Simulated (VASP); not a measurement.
Input of a VASP 6.6.1 run:

File INCAR:

```
PREC = Accurate
ENCUT = 520
EDIFF = 1E-7
ISMEAR = -1
SIGMA = 0.05
LREAL = F
LASPH = T
NELM = 100
ALGO = Fast
ISIF = 2
LWAVE = F
LCHARG = F
GGA = PE
NBANDS = 46
```

File KPOINTS:

```
Automatic mesh
0
Gamma
  3 3 3
```

The input POSCAR:

```
Cs2ZrF6
1.0
    3.1931260000      5.6124690000      0.0661820000
   -3.2573110000      5.6495260000     -0.0204410000
    0.0677030000      0.0206410000      4.8733220000
Zr F Cs
1 6 2
Direct
    1.0026416748      0.9886011265      1.0075051811
    0.1432550888      0.6919289802      0.2286948845
    0.1815745873      0.1292966552      0.2128987134
    0.6780179591      0.1667451278      0.1944812702
    0.8539856609      0.3070438436      0.7937974967
    0.3155486352      0.8375700182      0.7925717055
    0.8375038650      0.8463000556      0.7655807555
    0.3302829542      0.3165755244      0.6953879374
    0.6545933394      0.6833471797      0.3490875430
```

Potentials or basis: VASP PAW PBE potentials, release 64 (Zr_sv, F, Cs_sv).

Command:

```bash
$ cat potpaw_PBE.64/Zr_sv/POTCAR potpaw_PBE.64/F/POTCAR potpaw_PBE.64/Cs_sv/POTCAR > POTCAR
$ mpirun -np 1 vasp_std > vasp.out
```

Task: What does it give for the pressure?

Result: 1.1 GPa.

Task: What does it give for the band gap on the k mesh?

Result: 6.23 eV, direct.

Stress tensor (GPa, compression positive):
```
 1.00  0.24 -1.71
 0.24 -0.50 -1.24
-1.71 -1.24  2.72
```

Caveat: the k mesh is coarse (spacing up to 0.43 Å⁻¹), so the values aren't converged; spin-orbit coupling is left out, which moves the levels of the heavy elements; an odd mesh through Γ misses points on the zone boundary, where band edges often lie; forces of over 1 eV/Å show positions far from the minimum, so gaps and moduli don't describe the material at rest.

Run time: the PBE single point behind this (9 atoms in its input) needed 3.1 min (wall time) on one MPI rank of Intel Xeon 6975P-C (Granite Rapids). The host was shared with other jobs, which can slow a run.
